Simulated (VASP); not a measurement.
Data:

```
AlB2
1.0
    1.50500    -2.60674     0.00000
    1.50500     2.60674     0.00000
    0.00000     0.00000     3.26000
Al B
1 2
Direct
  0.03028   0.04946   0.00000
  0.33333   0.66667   0.50000
  0.66667   0.33333   0.50000
```

Computed with PBE GGA, VASP's PBE PAW potentials (set 64) (plane waves; VASP 6.6.1). Numerical set-up: 520 eV cut-off, 9×9×7 Γ-centred mesh, first-order Methfessel-Paxton smearing of 0.10 eV, potentials Al B.

Question: The ions are relaxed. Which structure does the run end with?

Answer: 
```
AlB2
1.0
    1.50500    -2.60674     0.00000
    1.50500     2.60674     0.00000
    0.00000     0.00000     3.26000
Al B
1 2
Direct
  0.01048   0.01712   0.00000
  0.34319   0.68277   0.50000
  0.67660   0.34956   0.50000
```
Space group P6/mmm (191), at a tolerance of 0.03 Å.

Question: How much energy does the relaxation gain?

Answer: The energy (σ→0) changes by -10.7 meV/atom, in 5 ionic steps.

| step | E(σ→0) (eV) | max force (eV/Å) | pressure (GPa) | volume (Å³) |
|---|---|---|---|---|
| 1 | -17.2311 | 0.498 | 1.63 | 25.58 |
| 2 | -17.2465 | 0.357 | 1.20 | 25.58 |
| 3 | -17.2620 | 0.211 | 0.72 | 25.58 |
| 4 | -17.2615 | 0.247 | 0.72 | 25.58 |
| 5 | -17.2633 | 0.010 | 0.72 | 25.58 |

The compound is AlB2 in the AlB2 type structure. In the starting cell atoms are displaced from their ideal sites. This run relaxes the ions in a fixed cell. Symmetry was kept, so distortions that lower it aren't found. The electron count is odd and the run is not spin-polarised, which forces a metal.
